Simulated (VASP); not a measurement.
A convergence study with VASP on CdS (wurtzite): a few settings are varied, all else stays as given below, so the limit is that of these other settings.

```
CELL_PARAMETERS angstrom
      2.07000    -3.58534     0.00000
      2.07000     3.58534     0.00000
      0.00000     0.00000     6.72000
ATOMIC_POSITIONS crystal
  Cd 0.66667 0.33333 0.50000
  Cd 0.33333 0.66667 0.00000
  S  0.66667 0.33333 0.87700
  S  0.33333 0.66667 0.37700
```

These are PBEsol GGA, VASP's PBE PAW potentials (set 64) (plane waves; VASP) values and carry that method's errors. The last row used: 550 eV cut-off, 13×13×7 Γ-centred mesh, second-order Methfessel-Paxton smearing of 0.40 eV, potentials Cd S.

```json
[
 {"setting": "ISMEAR = -1, SIGMA = 0.01, 3×3×2 mesh", "E (eV/atom)": "-3.3653", "pressure (GPa)": "0.17", "irreducible k-points": "6"},
 {"setting": "ISMEAR = -1, SIGMA = 0.1, 3×3×2 mesh", "E (eV/atom)": "-3.3652", "pressure (GPa)": "0.17", "irreducible k-points": "6"},
 {"setting": "ISMEAR = 0, SIGMA = 0.01, 3×3×2 mesh", "E (eV/atom)": "-3.3653", "pressure (GPa)": "0.17", "irreducible k-points": "6"},
 {"setting": "ISMEAR = 0, SIGMA = 0.2, 3×3×2 mesh", "E (eV/atom)": "-3.3653", "pressure (GPa)": "0.17", "irreducible k-points": "6"},
 {"setting": "ISMEAR = 1, SIGMA = 0.05, 3×3×2 mesh", "E (eV/atom)": "-3.3652", "pressure (GPa)": "0.17", "irreducible k-points": "6"},
 {"setting": "ISMEAR = 1, SIGMA = 0.2, 3×3×2 mesh", "E (eV/atom)": "-3.3650", "pressure (GPa)": "0.17", "irreducible k-points": "6"},
 {"setting": "ISMEAR = 2, SIGMA = 0.05, 3×3×2 mesh", "E (eV/atom)": "-3.3652", "pressure (GPa)": "0.17", "irreducible k-points": "6"},
 {"setting": "ISMEAR = 2, SIGMA = 0.2, 3×3×2 mesh", "E (eV/atom)": "-3.3650", "pressure (GPa)": "0.17", "irreducible k-points": "6"},
 {"setting": "ISMEAR = -1, SIGMA = 0.01, 7×7×4 mesh", "E (eV/atom)": "-3.4082", "pressure (GPa)": "-0.16", "irreducible k-points": "24"},
 {"setting": "ISMEAR = -1, SIGMA = 0.2, 7×7×4 mesh", "E (eV/atom)": "-3.4078", "pressure (GPa)": "-0.18", "irreducible k-points": "24"},
 {"setting": "ISMEAR = 0, SIGMA = 0.01, 7×7×4 mesh", "E (eV/atom)": "-3.4082", "pressure (GPa)": "-0.16", "irreducible k-points": "24"},
 {"setting": "ISMEAR = 0, SIGMA = 0.4, 7×7×4 mesh", "E (eV/atom)": "-3.4081", "pressure (GPa)": "-0.17", "irreducible k-points": "24"},
 {"setting": "ISMEAR = 1, SIGMA = 0.05, 7×7×4 mesh", "E (eV/atom)": "-3.4082", "pressure (GPa)": "-0.16", "irreducible k-points": "24"},
 {"setting": "ISMEAR = 1, SIGMA = 0.4, 7×7×4 mesh", "E (eV/atom)": "-3.4082", "pressure (GPa)": "-0.19", "irreducible k-points": "24"},
 {"setting": "ISMEAR = 2, SIGMA = 0.05, 7×7×4 mesh", "E (eV/atom)": "-3.4082", "pressure (GPa)": "-0.16", "irreducible k-points": "24"},
 {"setting": "ISMEAR = 2, SIGMA = 0.4, 7×7×4 mesh", "E (eV/atom)": "-3.4080", "pressure (GPa)": "-0.16", "irreducible k-points": "24"},
 {"setting": "ISMEAR = -1, SIGMA = 0.05, 13×13×7 mesh", "E (eV/atom)": "-3.4084", "pressure (GPa)": "-0.16", "irreducible k-points": "84"},
 {"setting": "ISMEAR = -1, SIGMA = 0.2, 13×13×7 mesh", "E (eV/atom)": "-3.4081", "pressure (GPa)": "?", "irreducible k-points": "84"},
 {"setting": "ISMEAR = 0, SIGMA = 0.1, 13×13×7 mesh", "E (eV/atom)": "-3.4084", "pressure (GPa)": "-0.16", "irreducible k-points": "84"},
 {"setting": "ISMEAR = 0, SIGMA = 0.4, 13×13×7 mesh", "E (eV/atom)": "-3.4084", "pressure (GPa)": "-0.16", "irreducible k-points": "84"},
 {"setting": "ISMEAR = 1, SIGMA = 0.1, 13×13×7 mesh", "E (eV/atom)": "-3.4084", "pressure (GPa)": "-0.16", "irreducible k-points": "84"},
 {"setting": "ISMEAR = 1, SIGMA = 0.4, 13×13×7 mesh", "E (eV/atom)": "-3.4084", "pressure (GPa)": "-0.19", "irreducible k-points": "84"},
 {"setting": "ISMEAR = 2, SIGMA = 0.1, 13×13×7 mesh", "E (eV/atom)": "-3.4084", "pressure (GPa)": "-0.16", "irreducible k-points": "84"},
 {"setting": "ISMEAR = 2, SIGMA = 0.4, 13×13×7 mesh", "E (eV/atom)": "-3.4083", "pressure (GPa)": "-0.16", "irreducible k-points": "84"}
]
```

Question: Complete the blanks.

Answer: 
- ISMEAR = -1, SIGMA = 0.2, 13×13×7 mesh, pressure (GPa): -0.15

Left out are rungs that failed or repeat a setting and relaxations that didn't move; long series are thinned to 24 rows.

The compound is CdS in the wurtzite structure. The cell was not relaxed at this level.
